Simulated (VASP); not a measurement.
Computed with r2SCAN meta-GGA, VASP's PBE PAW potentials (set 64) (plane waves; VASP 6.6.1).

The input files of a VASP run:

File POSCAR:
```
CrO2
1
    4.4092938344     0.0000000000     0.0000000000
    0.0000000000     4.4092938344     0.0000000000
    0.0000000000     0.0000000000     2.9173890581
Cr O
2 4
Direct
  1.0000000000   0.0000000000   0.0000000000
  0.5000000000   0.5000000000   0.5000000000
  0.3027928008   0.3027928008   1.0000000000
  0.8027928008   0.1972071992   0.5000000000
  0.1972071992   0.8027928008   0.5000000000
  0.6972071992   0.6972071992   0.0000000000
```

File KPOINTS:
```
Automatic mesh
0
Gamma
8 8 10
0 0 0
```

### INCAR
```
! general
SYSTEM  = CrO2
PREC    = Accurate
ENCUT   = 520
LREAL   = .FALSE.
LASPH   = .TRUE.

! electronic loop
EDIFF   = 1E-6
NELM    = 100
ALGO    = Normal
LMAXMIX = 4
LMIXTAU = .TRUE.

! smearing
ISMEAR  = 0
SIGMA   = 0.05

! functional
METAGGA = R2SCAN

! spin
ISPIN   = 2
MAGMOM  = 2.4 -2.4 0.0 0.0 0.0 0.0

! ions
ISIF    = 2

! output
LWAVE   = .FALSE.
LCHARG  = .FALSE.
LORBIT  = 11
```

POTCAR, in this order: Cr_pv O (PBE.64 set). Program: vasp_std.

The resulting files:

### OUTCAR
```
 ion  position               nearest neighbor table
   1  0.000  0.000  0.000-   3 1.89   6 1.89   5 1.91   4 1.91   4 1.91   5 1.91
   2  0.500  0.500  0.500-   4 1.89   5 1.89   3 1.91   6 1.91   3 1.91   6 1.91
   3  0.303  0.303  0.000-   1 1.89   2 1.91   2 1.91
   4  0.803  0.197  0.500-   2 1.89   1 1.91   1 1.91
   5  0.197  0.803  0.500-   2 1.89   1 1.91   1 1.91
   6  0.697  0.697  0.000-   1 1.89   2 1.91   2 1.91
  LATTYP: Found a simple tetragonal cell.
 ALAT       =     4.4092938344
 C/A-ratio  =     0.6616454171
 Subroutine PRICEL returns:
 Original cell was already a primitive cell.
 Subroutine GETGRP returns: Found 16 space group operations
The static configuration has the point symmetry D_2h.
 The point group associated with its full space group is D_4h.
The dynamic configuration has the point symmetry D_2h.
The overall configuration has the point symmetry D_2h.
 Subroutine INISYM returns: Found 16 space group operations
 Subroutine IBZKPT returns following result:
 Found     90 irreducible k-points:

 Following reciprocal coordinates:
            Coordinates               Weight
  0.000000  0.000000  0.000000      1.000000
  0.125000  0.000000  0.000000      4.000000
  0.250000  0.000000  0.000000      4.000000
  0.375000  0.000000  0.000000      4.000000
  0.500000  0.000000  0.000000      2.000000
  0.125000  0.125000  0.000000      4.000000
  0.250000  0.125000  0.000000      8.000000
  0.375000  0.125000  0.000000      8.000000
  0.500000  0.125000  0.000000      4.000000
  0.250000  0.250000  0.000000      4.000000
  0.375000  0.250000  0.000000      8.000000
  0.500000  0.250000  0.000000      4.000000
  0.375000  0.375000  0.000000      4.000000
  0.500000  0.375000  0.000000      4.000000
  0.500000  0.500000  0.000000      1.000000
  0.000000  0.000000  0.100000      2.000000
  0.125000  0.000000  0.100000      8.000000
...
```

File OSZICAR:
```
       N       E                     dE             d eps       ncg     rms          rms(c)
DAV:   1     0.625313670239E+03    0.62531E+03   -0.27511E+04 10080   0.197E+03
DAV:   2     0.176238859236E+01   -0.62355E+03   -0.60174E+03 10404   0.572E+02
DAV:   3    -0.932988786743E+02   -0.95061E+02   -0.93081E+02 13484   0.197E+02
DAV:   4    -0.963112310144E+02   -0.30124E+01   -0.29606E+01 11444   0.379E+01
DAV:   5    -0.963960140142E+02   -0.84783E-01   -0.84024E-01 13832   0.616E+00    0.440E+01
DAV:   6    -0.729526977038E+02    0.23443E+02   -0.15895E+02 12624   0.115E+02    0.310E+01
DAV:   7    -0.674795820378E+02    0.54731E+01   -0.63783E+01 13144   0.829E+01    0.167E+01
DAV:   8    -0.662079540210E+02    0.12716E+01   -0.55350E+00 13448   0.214E+01    0.636E+00
DAV:   9    -0.665725209436E+02   -0.36457E+00   -0.17087E+00 13104   0.102E+01    0.393E+00
DAV:  10    -0.666172628308E+02   -0.44742E-01   -0.25373E-01 14324   0.451E+00    0.385E+00
DAV:  11    -0.666582535863E+02   -0.40991E-01   -0.39091E-02 12844   0.105E+00    0.381E+00
DAV:  12    -0.666582972522E+02   -0.43666E-04   -0.65514E-04 14608   0.161E-01    0.387E+00
DAV:  13    -0.666773584491E+02   -0.19061E-01   -0.14938E-02 14024   0.112E+00    0.293E+00
DAV:  14    -0.666878993157E+02   -0.10541E-01   -0.11947E-02 13012   0.884E-01    0.212E+00
DAV:  15    -0.666882103417E+02   -0.31103E-03   -0.69993E-04 11892   0.214E-01    0.182E+00
DAV:  16    -0.666881964858E+02    0.13856E-04   -0.43942E-05 14924   0.531E-02    0.183E+00
DAV:  17    -0.666881919448E+02    0.45410E-05   -0.13610E-06  8128   0.974E-03    0.185E+00
DAV:  18    -0.666883672673E+02   -0.17532E-03   -0.23334E-03 12572   0.355E-01    0.710E-01
DAV:  19    -0.666884358054E+02   -0.68538E-04   -0.12270E-04 13204   0.992E-02    0.535E-01
DAV:  20    -0.666884695260E+02   -0.33721E-04   -0.97613E-06 13312   0.270E-02    0.403E-01
DAV:  21    -0.666885102691E+02   -0.40743E-04   -0.10771E-05 12768   0.257E-02    0.292E-01
DAV:  22    -0.666885146945E+02   -0.44253E-05   -0.12316E-06  7380   0.117E-02    0.243E-01
DAV:  23    -0.666885261572E+02   -0.11463E-04   -0.61892E-06 10924   0.210E-02    0.123E-01
DAV:  24    -0.666885298770E+02   -0.37199E-05   -0.93030E-07  6796   0.918E-03    0.813E-02
DAV:  25    -0.666885338988E+02   -0.40218E-05   -0.12325E-06  7304   0.897E-03    0.376E-02
DAV:  26    -0.666885357853E+02   -0.18865E-05   -0.49852E-07  6048   0.584E-03    0.145E-02
DAV:  27    -0.666885363157E+02   -0.53040E-06   -0.24863E-07  5620   0.409E-03
   1 F= -.66688536E+02 E0= -.66687585E+02  d E =-.190230E-02  mag=    -0.0000
```

File OUTCAR:
```
------------------------ aborting loop because EDIFF is reached ----------------------------------------
  FORCE on cell =-STRESS in cart. coord.  units (eV):
  Direction    XX          YY          ZZ          XY          YZ          ZX
  --------------------------------------------------------------------------------------
  Total        0.1768460      0.1768460     -0.8504635     -0.0000000      0.0000000      0.0000000
  in kB        4.9954370      4.9954370    -24.0233631     -0.0000000      0.0000000      0.0000000
  external PRESSURE =      -4.6774964 kB  Pullay stress =       0.0000000 kB
  volume of cell :       56.72
      direct lattice vectors                 reciprocal lattice vectors
     4.409293834  0.000000000  0.000000000     0.226793686  0.000000000  0.000000000
     0.000000000  4.409293834  0.000000000     0.000000000  0.226793686  0.000000000
     0.000000000  0.000000000  2.917389058     0.000000000  0.000000000  0.342772246
 POSITION                                       TOTAL-FORCE (eV/Angst)
 -----------------------------------------------------------------------------------
      0.00000      0.00000      0.00000        -0.000000      0.000000      0.000000
      2.20465      2.20465      1.45869        -0.000000      0.000000      0.000000
      1.33510      1.33510      0.00000         0.094000      0.094000     -0.000000
      3.53975      0.86954      1.45869         0.094000     -0.094000      0.000000
      0.86954      3.53975      1.45869        -0.094000      0.094000      0.000000
      3.07419      3.07419      0.00000        -0.094000     -0.094000      0.000000
 -----------------------------------------------------------------------------------
    total drift:                                0.000000      0.000000      0.000000
  FREE ENERGIE OF THE ION-ELECTRON SYSTEM (eV)
  ---------------------------------------------------
  free  energy   TOTEN  =       -66.6885363157 eV

  energy  without entropy=      -66.6866340132  energy(sigma->0) =      -66.68758516

 total charge

# of ion       s       p       d       tot
------------------------------------------
    1        0.609   6.461   3.974  11.044
    2        0.609   6.461   3.974  11.044
    3        1.577   3.494   0.000   5.072
    4        1.577   3.494   0.000   5.072
    5        1.577   3.494   0.000   5.072
    6        1.577   3.494   0.000   5.072
--------------------------------------------------
tot          7.529  26.900   7.947  42.376

 magnetization (x)

# of ion       s       p       d       tot
------------------------------------------
    1        0.099   0.017   1.924   2.040
    2       -0.099  -0.017  -1.924  -2.040
    3        0.000   0.028   0.000   0.028
    4       -0.000  -0.028   0.000  -0.028
    5       -0.000  -0.028   0.000  -0.028
    6        0.000   0.028   0.000   0.028
--------------------------------------------------
tot          0.000   0.000   0.000   0.000
```
(Selected blocks of OUTCAR.)

The compound is CrO2 in the rutile structure. The run sets antiferromagnetic order, with the two Cr moments opposed, whereas the real ground state is ferromagnetic. The structure comes from an earlier relaxation and isn't relaxed for this order, as the remaining forces and stress show.
